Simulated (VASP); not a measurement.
A cell of CdS (zinc blende) near equilibrium:

```yaml
crystal:
  lattice:
    - [0.00000, 2.91323, 2.91323]
    - [2.91323, 0.00000, 2.91323]
    - [2.91323, 2.91323, 0.00000]
  atoms:
    - { symbol: Cd, position: [0.00000, 0.00000, 0.00000] }
    - { symbol: S, position: [0.25000, 0.25000, 0.25000] }
```

Computed with PBEsol GGA, VASP's PBE PAW potentials (set 64) (plane waves; VASP).

```tsv
run	ΔE (meV/atom)	σxx	σyy	σzz	largest shear component, with its sign (GPa)	gap (eV)
as it is	0.0	0.30	0.30	0.30	0.00	1.02
after one change	13.8	-3.17	-3.17	-2.54	0.00	0.84
```
Stress is in GPa, positive when the cell is compressed; gaps are those on the k-mesh, and 0.00 means metallic.

### Question
What was changed between the two runs?
(A) biaxial strain of -1.5 % in the xz plane
(B) shear strain γ_xy = -2.0 % with the ions relaxed
(C) biaxial strain of +3.0 % in the xy plane

### Answer
C, biaxial strain of +3.0 % in the xy plane

The compound is CdS in the zinc blende structure, a metastable form; wurtzite is the usual one.
